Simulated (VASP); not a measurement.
# Mg32O33 (a cell with a defect) in VASP: settings compared

Aim: see how the results for Mg32O33 (a cell with a defect) move with the level of theory and the settings. Levels: PBEsol, r2SCAN. Tasks: single point.

Everything below comes from runs of VASP 6.6.1. Logs are shortened: lines on timing, memory, paths and dates and some standing lists are left out, and cuts for length are marked.

**1. The cell of the first run**

The cell holds a defect, 65 atoms: a = 8.429 Å, b = 8.429 Å, c = 8.429 Å, α = 90.00°, β = 90.00°, γ = 90.00°.

**2. Single point, PBEsol**

Contents of INCAR:

```
PREC = Accurate ; ENCUT = 520
EDIFF = 1E-6 ; ISMEAR = -1
SIGMA = 0.05 ; LREAL = Auto
LASPH = T ; NELM = 80
ALGO = Normal ; ISIF = 2
LWAVE = F ; LCHARG = T
GGA = PS ; LELF = T
LVHAR = T ; NELECT = 264.0
ISYM = 0 ; NBANDS = 169
```

Contents of KPOINTS:

```
Automatic mesh
0
Gamma
  1 1 1
  0.25 0.25 0.25
```

Contents of POSCAR:

```
Mg32O33
1.0
    8.4288080000      0.0000000000      0.0000000000
    0.0000000000      8.4288080000      0.0000000000
    0.0000000000      0.0000000000      8.4288080000
O Mg
33 32
Direct
    0.2476400000      0.0036240000      0.9962640000
    0.2470720000      0.9986780000      0.5033280000
    0.2471090000      0.4965460000      0.0012260000
    0.2158430000      0.4652840000      0.5346200000
    0.7481650000      0.9976010000      0.0022380000
    0.7541830000      0.0036180000      0.5028110000
    0.7541900000      0.4970790000      0.9962610000
    0.7492420000      0.4965080000      0.5033280000
    0.9979100000      0.2473460000      0.0022790000
    0.9917660000      0.2412000000      0.5027990000
    0.9919180000      0.7479620000      0.9962870000
    0.9968920000      0.7483990000      0.5032780000
    0.4985240000      0.2413490000      0.9962820000
    0.4989640000      0.2463260000      0.5032800000
    0.4989270000      0.7483640000      0.0012260000
    0.5299870000      0.7794360000      0.5340820000
    0.9919410000      0.0035860000      0.2519520000
    0.9978850000      0.9975810000      0.7525180000
    0.9968520000      0.4965670000      0.2514670000
    0.9917760000      0.4971010000      0.7586660000
    0.4989560000      0.9987360000      0.2514500000
    0.4984960000      0.0035820000      0.7585140000
    0.5297940000      0.4659880000      0.2206080000
    0.4989790000      0.4965290000      0.7536420000
    0.2471300000      0.2462860000      0.2514670000
    0.2476620000      0.2412110000      0.7586650000
    0.2165710000      0.7792230000      0.2206270000
    0.2470940000      0.7484130000      0.7536430000
    0.7541540000      0.2413740000      0.2519520000
    0.7481470000      0.2473210000      0.7525180000
    0.7493010000      0.7483920000      0.2514500000
    0.7541450000      0.7479330000      0.7585130000
    0.3726720000      0.6220830000      0.3778890000
    0.9984930000      0.9970540000      0.0028280000
    0.9972780000      0.9982160000      0.5015260000
    0.9972720000      0.4983530000      0.0016890000
    0.9939670000      0.4941070000      0.5057810000
    0.4972070000      0.9981670000      0.0017300000
    0.5013900000      0.0015150000      0.5056420000
    0.5014510000      0.4941930000      0.9983810000
    0.4989650000      0.4964480000      0.5034400000
    0.2489150000      0.2467060000      0.0016870000
    0.2446630000      0.2434030000      0.5057830000
    0.2447570000      0.7508860000      0.9983870000
    0.2470340000      0.7483890000      0.5034330000
    0.7476170000      0.2479310000      0.0028310000
    0.7487880000      0.2467120000      0.5015240000
    0.7487310000      0.7466420000      0.0017310000
    0.7520700000      0.7508280000      0.5056390000
    0.2447840000      0.0015020000      0.2490350000
    0.2488850000      0.9982040000      0.7531680000
    0.2470780000      0.4965070000      0.2514310000
    0.2446760000      0.4941140000      0.7565420000
    0.7487080000      0.9981420000      0.2532120000
    0.7475710000      0.9970070000      0.7519030000
    0.7520640000      0.4942230000      0.2490330000
    0.7487710000      0.4983230000      0.7531670000
    0.9972880000      0.2467240000      0.2532720000
    0.9985390000      0.2479750000      0.7519070000
    0.9942330000      0.7508890000      0.2490070000
    0.9972660000      0.7466100000      0.7531780000
    0.5014520000      0.2436600000      0.2490060000
    0.4971740000      0.2467000000      0.7531800000
    0.4985550000      0.7480020000      0.2517970000
    0.5014160000      0.7508530000      0.7562820000
```

Potentials or basis: VASP PAW PBE potentials, release 64 (O, Mg).

The run is started by

```console
cat potpaw_PBE.64/O/POTCAR potpaw_PBE.64/Mg/POTCAR > POTCAR
mpirun -np 1 vasp_std > vasp.out
```

OUTCAR:

```text
PREC = Accurate
   ENCUT = 520
   EDIFF = 1E-6
   ISMEAR = -1
   LREAL = Auto
   LASPH = T
   NELM = 80
   ISIF = 2
   GGA = PS
   NELECT = 264.0
   ISYM = 0

 ion  position               nearest neighbor table
   1  0.248  0.004  0.996-  42 2.05  51 2.05  34 2.10  38 2.10  44 2.13  50 2.13
   2  0.247  0.999  0.503-  43 2.06  35 2.11  51 2.11  45 2.11  50 2.14  39 2.14
   3  0.247  0.497  0.001-  53 2.06  36 2.11  42 2.11  52 2.11  44 2.14  40 2.14
   4  0.216  0.465  0.535-  37 1.90  43 1.90  53 1.90  45 2.42  41 2.42  52 2.42
   5  0.748  0.998  0.002-  34 2.11  46 2.11  55 2.11  38 2.12  48 2.12  54 2.12
   6  0.754  0.004  0.503-  47 2.05  35 2.05  55 2.10  54 2.10  49 2.13  39 2.13
[... 24 lines left out ...]
  31  0.749  0.748  0.251-  60 2.06  48 2.10  54 2.11  64 2.11  56 2.14  49 2.14
  32  0.754  0.748  0.759-  61 2.05  48 2.05  55 2.10  57 2.10  65 2.13  49 2.13
  33  0.373  0.622  0.378-  41 1.84  45 1.84  52 1.84  64 1.84
  34  0.998  0.997  0.003-  11 2.10  17 2.10   1 2.10   9 2.11  18 2.11   5 2.11  60 2.93  44 2.94
                            50 2.94  51 2.98  42 2.98  61 2.98  58 2.98  54 2.98  48 2.98  46 2.99
  35  0.997  0.998  0.502-  10 2.05   6 2.05  17 2.10   2 2.11  12 2.11  18 2.12  43 2.94  49 2.94
                            58 2.96  54 2.96  47 2.96  45 2.98  60 2.98  50 2.98  55 2.98  59 2.98
  36  0.997  0.498  0.002-  20 2.05   7 2.05  11 2.10  19 2.11   3 2.11   9 2.12  56 2.94  53 2.94
                            61 2.96  48 2.96  57 2.96  52 2.98  60 2.98  44 2.98  46 2.98  59 2.98
  37  0.994  0.494  0.506-   4 1.90   8 2.06  20 2.13  10 2.13  12 2.14  19 2.14  59 2.93  47 2.94
                            57 2.94  49 2.97  56 2.97  58 2.98  61 2.98  43 2.99  53 2.99  45 3.02
  38  0.497  0.998  0.002-  13 2.05  22 2.05   1 2.10  21 2.10  15 2.11   5 2.12  65 2.94  62 2.94
                            42 2.96  51 2.96  63 2.96  50 2.98  44 2.98  46 2.98  55 2.98  64 2.98
  39  0.501  0.002  0.506-  16 1.90  14 2.06   6 2.13  22 2.13  21 2.14   2 2.14  55 2.94  47 2.94
                            63 2.94  43 2.97  62 2.97  54 2.98  51 2.98  65 2.99  49 2.99  64 3.02
  40  0.501  0.494  0.998-  23 1.90  24 2.06   7 2.13  13 2.13  15 2.14   3 2.14  46 2.94  57 2.94
                            63 2.94  53 2.97  65 2.97  48 2.98  42 2.98  62 2.99  56 2.99  64 3.02
  41  0.499  0.496  0.503-  33 1.84  14 2.11  24 2.11   8 2.11  23 2.41  16 2.41   4 2.42  63 2.98
                            57 2.98  47 2.98  64 3.00  45 3.00  52 3.00  62 3.02  65 3.02  43 3.02
  42  0.249  0.247  0.002-  26 2.05   1 2.05  13 2.10  25 2.11   3 2.11   9 2.12  50 2.94  53 2.94
[... 33 lines left out ...]
  59  0.999  0.248  0.752-  10 2.10  26 2.10  20 2.10   9 2.11  30 2.11  18 2.11  43 2.93  37 2.93
                            53 2.93  57 2.98  51 2.98  47 2.98  35 2.98  42 2.98  36 2.98  34 2.99
  60  0.994  0.751  0.249-  27 1.90  31 2.06  17 2.13  11 2.13  12 2.14  19 2.14  34 2.93  54 2.94
                            48 2.94  49 2.97  56 2.97  35 2.98  36 2.98  44 2.99  50 2.99  52 3.02
  61  0.997  0.747  0.753-  11 2.05  32 2.05  20 2.10  28 2.11  12 2.11  18 2.12  44 2.94  49 2.94
                            36 2.96  57 2.96  48 2.96  45 2.98  37 2.98  53 2.98  55 2.98  34 2.98
  62  0.501  0.244  0.249-  23 1.90  21 2.06  29 2.13  13 2.13  14 2.14  25 2.14  46 2.93  38 2.94
                            54 2.94  39 2.97  50 2.97  47 2.98  42 2.98  40 2.99  56 2.99  52 3.02
  63  0.497  0.247  0.753-  13 2.05  22 2.05  26 2.10  24 2.11  14 2.11  30 2.12  40 2.94  39 2.94
                            42 2.96  51 2.96  38 2.96  41 2.98  43 2.98  53 2.98  55 2.98  46 2.98
  64  0.499  0.748  0.252-  33 1.84  15 2.11  21 2.11  31 2.11  27 2.41  23 2.41  16 2.41  38 2.98
                            48 2.98  54 2.98  52 3.00  45 3.00  41 3.00  44 3.02  40 3.02  50 3.02
  65  0.501  0.751  0.756-  16 1.90  15 2.06  32 2.13  22 2.13  28 2.14  24 2.14  55 2.93  38 2.94
                            48 2.94  40 2.97  44 2.97  51 2.98  57 2.98  49 2.99  39 2.99  45 3.02

IMPORTANT INFORMATION: All symmetrisations will be switched off!
NOSYMM: (Re-)initialisation of all symmetry stuff for point group C_1.

----------------------------------------------------------------------------------------

                                     Primitive cell

  volume of cell :     598.8230

  direct lattice vectors                    reciprocal lattice vectors
     8.428808000  0.000000000  0.000000000     0.118640738  0.000000000  0.000000000
     0.000000000  8.428808000  0.000000000     0.000000000  0.118640738  0.000000000
     0.000000000  0.000000000  8.428808000     0.000000000  0.000000000  0.118640738

  length of vectors
     8.428808000  8.428808000  8.428808000     0.118640738  0.118640738  0.118640738

  position of ions in fractional coordinates (direct lattice)
     0.247640000  0.003624000  0.996264000
[... 161 lines left out ...]
  0.250000  0.250000  0.250000      2.000000
 -0.250000  0.250000  0.250000      2.000000
 -0.250000 -0.250000  0.250000      2.000000
  0.250000 -0.250000  0.250000      2.000000
   k-points           NKPTS =      4   k-points in BZ     NKDIM =      4   number of bands    NBANDS=    169
   number of dos      NEDOS =    301   number of ions     NIONS =     65
   total plane-waves  NPLWV = 262144
   dimension x,y,z NGX =    64 NGY =   64 NGZ =   64
   dimension x,y,z NGXF=   128 NGYF=  128 NGZF=  128
   ions per type =              33  32
   NGX,Y,Z   is equivalent  to a cutoff of  12.62, 12.62, 12.62 a.u.
   NGXF,Y,Z  is equivalent  to a cutoff of  25.25, 25.25, 25.25 a.u.
 SYSTEM =  unknown system
   PREC   = accura    normal or accurate (medium, high low for compatibility)
   ISTART =      0    job   : 0-new  1-cont  2-samecut
   ICHARG =      2    charge: 1-file 2-atom 10-const
   ISPIN  =      1    spin polarized calculation?
   LNONCOLLINEAR =      F non collinear calculations
   LSORBIT =      F    spin-orbit coupling
   LASPH  =      T    aspherical Exc in radial PAW
   ENCUT  =  520.0 eV  38.22 Ry    6.18 a.u.  15.67 15.67 15.67*2*pi/ulx,y,z
   NELM   =     80;   NELMIN=  2; NELMDL= -5     # of ELM steps
   EDIFF  = 0.1E-05   stopping-criterion for ELM
   LREAL  =      T    real-space projection
   EDIFFG = 0.1E-04   stopping-criterion for IOM
   NSW    =      0    number of steps for IOM
   IBRION =     -1    ionic relax: 0-MD 1-quasi-New 2-CG
   NFREE  =      0    steps in history (QN), initial steepest desc. (CG)
   ISIF   =      2    stress and relaxation
   ISYM   =      0    0-nonsym 1-usesym 2-fastsym
   POTIM  = 0.5000    time-step for ionic-motion
   TEBEG  =    0.0;   TEEND  =   0.0 temperature during run
   PSTRESS=    0.0 pullay stress
   NELECT =     264.0000    total number of electrons
   NUPDOWN=      -1.0000    fix difference up-down
   EMIN   =  10.00;   EMAX   =-10.00  energy-range for DOS
   EFERMI =   0.00;   METHOD = LEGACY
   ISMEAR =    -1;   SIGMA  =   0.05  broadening in eV -4-tet -1-fermi 0-gaus
   EFERMI_NEDOS =   21; number of points for ismear=-14 and -15
   IALGO  =     38    algorithm
   IMIX   =      4    mixing-type and parameters
     AMIX     =   0.40;   BMIX     =  1.00
     AMIX_MAG =   1.60;   BMIX_MAG =  1.00
  volume/ion in A,a.u.               =       9.21        62.17
  Fermi-wavevector in a.u.,A,eV,Ry     =   1.245977  2.354555 21.122478  1.552458
  Thomas-Fermi vector in A             =   2.380175
   LORBIT       =      0    0 simple, 1 ext, 2 COOP (PROOUT), +10 PAW based schemes
   GGA     = PS    functional components
   LHFCALC =     F    Hartree Fock is set to
   AEXX    =    0.0000 exact exchange contribution
   IVDW    =     0    specifies the selected vdW correction
   LEPSILON=     F    determine dielectric tensor
   LRPA    =     F    only Hartree local field effects (RPA)
 non-spin polarized calculation
  energy-cutoff  :      520.00
  volume of cell :      598.82
 maximum number of plane-waves:     16125
 NGX is ok and might be reduce to    64
   NGX = 31   NGY = 31   NGZ = 31

 number of electron     264.0000019 magnetization

 Free energy of the ion-electron system (eV)
  ---------------------------------------------------
  ext. energy  EPLUGINS =         0.00000000
  ---------------------------------------------------
  free energy    TOTEN  =      -390.13253449 eV

  energy without entropy =     -390.13253449  energy(sigma->0) =     -390.13253449

 E-fermi :   6.6733     XC(G=0): -11.4037

 val. band max:        5.3946452114   @ k =   0.2500  -0.2500   0.2500
 cond. band min:       8.6941698817   @ k =   0.2500  -0.2500   0.2500
 fundamental gap:      3.2995246704
 Fermi energy:         6.6732761052

 k-point     1 :       0.2500    0.2500    0.2500
  band No.  band energies     occupation
      1     -14.0684      2.00000
      2     -13.7002      2.00000
      3     -13.6988      2.00000
      4     -13.6218      2.00000
      5     -13.3824      2.00000
      6     -13.3815      2.00000
[... 577 lines left out ...]
    143      11.6944      0.00000
    144      12.0080      0.00000
 [bands above 144 left out]

------------------------ aborting loop because EDIFF is reached ----------------------------------------

  FORCE on cell =-STRESS in cart. coord.  units (eV):
  Direction    XX          YY          ZZ          XY          YZ          ZX
  --------------------------------------------------------------------------------------
  -------------------------------------------------------------------------------------
  Total       38.7046183     38.7215992     38.7388696     -0.0159889     -0.0167346     -0.0215110
  in kB      103.5559095    103.6013428    103.6475506     -0.0427791     -0.0447743     -0.0575536
  external PRESSURE =     103.6016010 kB  Pullay stress =       0.0000000 kB

 VOLUME and BASIS-vectors are now :
 -----------------------------------------------------------------------------
  energy-cutoff  :      520.00
  volume of cell :      598.82
      direct lattice vectors                 reciprocal lattice vectors
     8.428808000  0.000000000  0.000000000     0.118640738  0.000000000  0.000000000
     0.000000000  8.428808000  0.000000000     0.000000000  0.118640738  0.000000000
     0.000000000  0.000000000  8.428808000     0.000000000  0.000000000  0.118640738

 POSITION                                       TOTAL-FORCE (eV/Angst)
 -----------------------------------------------------------------------------------
      2.08731      0.03055      8.39732         0.000396     -0.001692      0.001535
      2.08252      8.41767      4.24246        -0.001014      0.006872      0.003909
      2.08283      4.18529      0.01033        -0.004833     -0.004148     -0.008096
      1.81930      3.92179      4.50621         0.011108      0.010451     -0.006388
      6.30614      8.40859      0.01886        -0.004055     -0.002243      0.007236
      6.35686      0.03050      4.23810         0.000841     -0.000098     -0.008090
[... 57 lines left out ...]
      4.20222      6.30477      2.12235        -0.000375     -0.000582      0.003446
      4.22634      6.32880      6.37456         0.004718      0.004723     -0.005532
 -----------------------------------------------------------------------------------
    total drift:                                0.021879      0.020460     -0.018407

  FREE ENERGIE OF THE ION-ELECTRON SYSTEM (eV)
  ---------------------------------------------------
  free  energy   TOTEN  =      -390.1325344934 eV

  energy  without entropy=     -390.1325344934  energy(sigma->0) =     -390.13253449
```

Wall time 10 min (1 thread of Intel Xeon Platinum 8488C (Sapphire Rapids), shared host); peak memory 0.69 GiB.

What came out:

```yaml
Free_energy: -390.1325 eV
Largest_force: 0.025 eV/Å
```

Forces on the atoms (eV/Å):
```
O    0.000 -0.002  0.002
O   -0.001  0.007  0.004
O   -0.005 -0.004 -0.008
O    0.011  0.010 -0.006
O   -0.004 -0.002  0.007
O    0.001  0.000 -0.008
O   -0.003  0.002  0.004
O    0.008 -0.001  0.005
O    0.000  0.001  0.004
O    0.003 -0.001 -0.005
O    0.000 -0.003  0.003
O   -0.013  0.003  0.007
O   -0.002  0.000  0.003
O    0.006 -0.013  0.009
O    0.002  0.002 -0.008
O   -0.017 -0.017 -0.008
O   -0.002  0.000 -0.001
O    0.003 -0.002  0.000
O   -0.009 -0.004 -0.003
O    0.000  0.003  0.003
O   -0.001  0.000  0.003
O   -0.004  0.004  0.008
O    0.006 -0.009 -0.003
O    0.004 -0.003  0.007
O   -0.005 -0.009 -0.003
O    0.005 -0.002  0.003
O   -0.011  0.006 -0.004
O   -0.002  0.001  0.007
O    0.000 -0.002 -0.003
O   -0.004  0.004  0.000
O    0.002 -0.002  0.003
O    0.003 -0.004  0.005
O    0.005  0.005  0.004
Mg   0.004 -0.004  0.004
Mg  -0.006  0.006 -0.005
Mg  -0.003  0.005 -0.008
Mg   0.005 -0.004  0.002
Mg  -0.002  0.007 -0.010
Mg   0.004 -0.003  0.003
Mg   0.001 -0.002  0.009
Mg  -0.006  0.007 -0.007
Mg   0.004 -0.002 -0.008
Mg  -0.003  0.006  0.002
Mg  -0.002  0.001  0.009
Mg   0.006 -0.006 -0.007
Mg  -0.004  0.005  0.003
Mg   0.005 -0.005 -0.005
Mg   0.006 -0.001 -0.010
Mg  -0.004  0.005  0.004
Mg  -0.003 -0.012 -0.004
Mg   0.006  0.008  0.003
Mg   0.011  0.012  0.014
Mg  -0.004 -0.005 -0.011
Mg   0.009  0.009  0.004
Mg  -0.004 -0.004 -0.006
Mg  -0.011 -0.003 -0.004
Mg   0.007  0.007  0.003
Mg  -0.005 -0.006  0.003
Mg   0.005  0.006 -0.007
Mg   0.009  0.002 -0.003
Mg  -0.007 -0.003  0.004
Mg   0.002  0.008 -0.003
Mg  -0.003 -0.007  0.004
Mg   0.000 -0.001  0.003
Mg   0.005  0.005 -0.006
```

Caveat: the k points lie up to 0.75 Å⁻¹ apart; the cell carries a net charge on a neutralising background, which shifts energy and pressure; the cell is charged against a uniform background, so pressure and absolute levels hang on convention; the PAW data sets were made with another functional, which shifts forces and pressure a little.

**3. Single point, r2SCAN**

POSCAR is that of step 2.

Contents of INCAR.step1:

```
PREC = Accurate ; ENCUT = 520
ISMEAR = -1 ; SIGMA = 0.05
LREAL = Auto ; LASPH = True
NELM = 60 ; NBANDS = 169
NELECT = 264.0 ; ISYM = 0
GGA = PE ; ALGO = Normal
EDIFF = 1E-4 ; LWAVE = True
LCHARG = False
```

Contents of INCAR.step2:

```
PREC = Accurate ; ENCUT = 520
EDIFF = 1E-6 ; ISMEAR = -1
SIGMA = 0.05 ; LREAL = Auto
LASPH = True ; NELM = 60
ALGO = Normal ; ISIF = 2
LWAVE = False ; LCHARG = False
METAGGA = R2SCAN ; LMIXTAU = True
NBANDS = 169 ; NELECT = 264.0
ISYM = 0 ; ISTART = 1
```

KPOINTS is that of step 2.

Potentials or basis: VASP PAW PBE potentials, release 64 (O, Mg).

The run is started by

```console
cat potpaw_PBE.64/O/POTCAR potpaw_PBE.64/Mg/POTCAR > POTCAR
cp INCAR.step1 INCAR
mpirun -np 1 vasp_std > vasp.out
cp INCAR.step2 INCAR
mpirun -np 1 vasp_std > vasp.out
```

It took 26 min on 1 thread of Intel Xeon Platinum 8488C (Sapphire Rapids), shared host; peak memory 0.76 GiB.

The run converged. Its results:

```yaml
Free_energy: -507.5208 eV
Largest_force: 0.132 eV/Å
```

Forces on the atoms (eV/Å):
```
O   -0.002  0.009 -0.008
O   -0.009  0.021  0.012
O   -0.013 -0.012 -0.023
O   -0.055 -0.055  0.059
O   -0.002 -0.001  0.006
O    0.010  0.011 -0.005
O    0.006 -0.002 -0.006
O    0.024 -0.009  0.014
O   -0.001  0.000  0.002
O   -0.011 -0.016 -0.002
O   -0.012  0.008 -0.008
O   -0.015  0.009  0.015
O    0.010 -0.014 -0.008
O    0.010 -0.013  0.017
O    0.005  0.007 -0.022
O    0.053  0.052  0.057
O   -0.014  0.011 -0.012
O    0.003 -0.001  0.001
O   -0.011 -0.012 -0.008
O   -0.014 -0.001  0.018
O    0.003  0.013 -0.002
O    0.008  0.016  0.022
O    0.077 -0.075 -0.074
O    0.009 -0.010  0.007
O   -0.013 -0.009 -0.008
O    0.003 -0.017  0.018
O   -0.077  0.076 -0.075
O   -0.010  0.006  0.007
O    0.009 -0.016 -0.014
O   -0.002  0.003  0.001
O    0.017  0.003 -0.001
O    0.012  0.007  0.019
O    0.006  0.006  0.004
Mg   0.000  0.002 -0.002
Mg  -0.025  0.013 -0.010
Mg  -0.022  0.010 -0.014
Mg   0.064 -0.029  0.028
Mg   0.000  0.014 -0.017
Mg   0.015 -0.042  0.028
Mg   0.011 -0.027  0.048
Mg  -0.053  0.069 -0.070
Mg   0.011 -0.020 -0.014
Mg  -0.026  0.063  0.028
Mg  -0.024  0.015  0.048
Mg   0.066 -0.055 -0.069
Mg   0.002 -0.001 -0.003
Mg   0.009 -0.023 -0.010
Mg   0.011 -0.001 -0.016
Mg  -0.044  0.020  0.029
Mg  -0.026 -0.050 -0.017
Mg   0.013  0.014  0.021
Mg   0.072  0.074  0.062
Mg  -0.028 -0.031 -0.068
Mg   0.013  0.016  0.004
Mg   0.003  0.002 -0.001
Mg  -0.051 -0.028 -0.017
Mg   0.011  0.012  0.021
Mg  -0.024 -0.024  0.004
Mg   0.002  0.000 -0.002
Mg   0.066  0.016 -0.016
Mg  -0.026 -0.003  0.022
Mg   0.012  0.064 -0.016
Mg  -0.002 -0.025  0.022
Mg  -0.052 -0.055  0.057
Mg   0.015  0.019 -0.062
```

Levels at points of the mesh, in eV from the Fermi level:
```
           k point  band 129  band 130  band 131  band 132  band 133  band 134  band 135  band 136
(0.25, 0.25, 0.25)     -3.07     -1.29     -1.26     -1.24      2.83      4.37      4.37      4.50
```

Caveat: the k points lie up to 0.75 Å⁻¹ apart; the cell carries a net charge on a neutralising background, which shifts energy and pressure; the cell is charged against a uniform background, so pressure and absolute levels hang on convention; the PAW data sets were made with another functional, which shifts forces and pressure a little.
